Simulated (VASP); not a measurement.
Level of theory: rev-vdW-DF2, VASP's PBE PAW potentials (set 64) (plane waves; VASP).

A VASP calculation is set up with these files.

### INCAR
```
AGGAC = 0.0
ALGO = Normal
EDIFF = 1E-6
EDIFFG = -0.01
ENCUT = 520
GGA = MK
IBRION = 2
ISIF = 3
ISMEAR = 1
LASPH = T
LCHARG = F
LREAL = F
LUSE_VDW = T
LWAVE = F
NELM = 100
NSW = 60
PARAM1 = 0.1234568
PARAM2 = 0.7114
PREC = Accurate
SIGMA = 0.1
SYSTEM = K
ZAB_VDW = -1.8867
```

### POSCAR
```
K
1
   -2.5989556910     2.5989556910     2.5989556910
    2.5989556910    -2.5989556910     2.5989556910
    2.5989556910     2.5989556910    -2.5989556910
K
1
Direct
  0.0000000000   1.0000000000   0.0000000000
```

### KPOINTS
```
Regular mesh
0
gamma
9 9 9
0 0 0
```

POTCAR, in this order: K_sv (PBE.64 set). Program: vasp_std.

Q: Estimate the energy per atom (σ→0), band gap (on the k-mesh).

A: 
```json
{
  "energy per atom (σ→0)": "90.1 kJ/mol of atoms",
  "band gap (on the k-mesh)": "none (metal, semimetal or under 0.01 eV)"
}
```

OSZICAR:
```
...
DAV:   5     0.933946074207E+00   -0.36884E-03   -0.36884E-03   968   0.324E-01    0.254E+00
DAV:   6     0.934598402404E+00    0.65233E-03   -0.19920E-03   896   0.328E-01    0.160E+00
DAV:   7     0.934223952450E+00   -0.37445E-03   -0.45675E-03   856   0.456E-01    0.700E-02
DAV:   8     0.934122064785E+00   -0.10189E-03   -0.26655E-04   880   0.199E-01    0.181E-02
DAV:   9     0.934077566724E+00   -0.44498E-04   -0.64993E-05   744   0.444E-02    0.627E-03
DAV:  10     0.934073884710E+00   -0.36820E-05   -0.70342E-06   904   0.164E-02    0.301E-03
DAV:  11     0.934073590608E+00   -0.29410E-06   -0.82876E-07   768   0.625E-03
   1 F= 0.93407359E+00 E0= 0.93425161E+00  d E =0.934074E+00
```

The compound is K in the bcc structure. It was relaxed first. The start is the result of an earlier pass.
